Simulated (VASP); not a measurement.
The input files of a VASP run:

POSCAR:
```
BaTiO3
4.0338050
  0.7060963532   0.4076649714   0.5789967537
 -0.7060963532   0.4076649714   0.5789967537
  0.0000000000  -0.8153299428   0.5789967537
Ba Ti O
1 1 3
direct
 -0.0126960000   0.0040130000   0.0218730000
  0.5154800000   0.5228750000   0.4994500000
  0.4817780000   0.9466110000   0.4788790000
  0.4936960000   0.4977250000   0.9683130000
  0.9928320000   0.4998670000   0.5025750000
```

### INCAR
```
SYSTEM=BaTiO3
LORBIT=11   # lm-projected
LREAL=.FALSE.
ALGO=Normal   # blocked Davidson
PREC=Accurate
LMAXMIX=4
LNONCOLLINEAR=.TRUE.
NELM=100
LCHARG=.FALSE.
ISIF=2
LSORBIT=.TRUE.
EDIFF=1E-6   # SCF stop (eV)
ENCUT=400
LASPH=.TRUE.
ISMEAR=0
GGA_COMPAT=.FALSE.
MAGMOM=0.0 0.0 0.0 0.0 0.0 0.0 0.0 0.0 0.0 0.0 0.0 0.0 0.0 0.0 0.0
LWAVE=.FALSE.
SIGMA=0.01
```

### KPOINTS
```
Automatic mesh
0
Gamma
5 5 5
0 0 0
```

POTCAR, in this order: Ba_sv Ti_sv O (LDA.64 set). Program: vasp_ncl.

### Question
Translate this LDA+SOC calculation to the unnamed code.

### Answer
One equivalent input (not run):
Unnamed-code input:
```yaml
crystal:
  lattice:
    - [2.8482550, 1.6444410, 2.3355600]
    - [-2.8482550, 1.6444410, 2.3355600]
    - [0.0000000, -3.2888820, 2.3355600]
  atoms:
    - { symbol: Ba, position: [-0.0126960, 0.0040130, 0.0218730] }
    - { symbol: Ti, position: [0.5154800, 0.5228750, 0.4994500] }
    - { symbol: O, position: [0.4817780, 0.9466110, 0.4788790] }
    - { symbol: O, position: [0.4936960, 0.4977250, 0.9683130] }
    - { symbol: O, position: [0.9928320, 0.4998670, 0.5025750] }
kpoints:
  mp_grid: { grid: [5, 5, 5] }
hamiltonian:
  xc: lda
  pseudopotentials: { kind: paw }
magnetization: { noncollinear: true, spin_orbit: true }
scf:
  occupations: { method: gaussian, width: 0.01 }
  max_iter: 100
output: { forces: true, stress: true, eigenvalues: true }
```
Limits of the translation: each code has its own PAW files, so the cut-off isn't converted (ENCUT is set for VASP's; basis.ecutwfc is left out, and the unnamed code then takes the one that its files recommend); the unnamed code stops its SCF on the density residual and VASP on the energy change (EDIFF); the unnamed code's lda is the Perdew-Wang form, while the LDA potentials of VASP carry Perdew-Zunger's.

The structure comes from a computed database's BaTiO3 entry; how it stands against other phases isn't given here. The cell was not relaxed at this level. The run is one of a series of settings (GGA_COMPAT = .FALSE., LNONCOLLINEAR = .TRUE., LSORBIT = .TRUE., MAGMOM = 0.0 0.0 0.0 0.0 0.0 0.0 0.0 0.0 0.0 0.0 0.0 0.0 0.0 0.0 0.0, program vasp_ncl against the base run), some of them coarse on purpose.
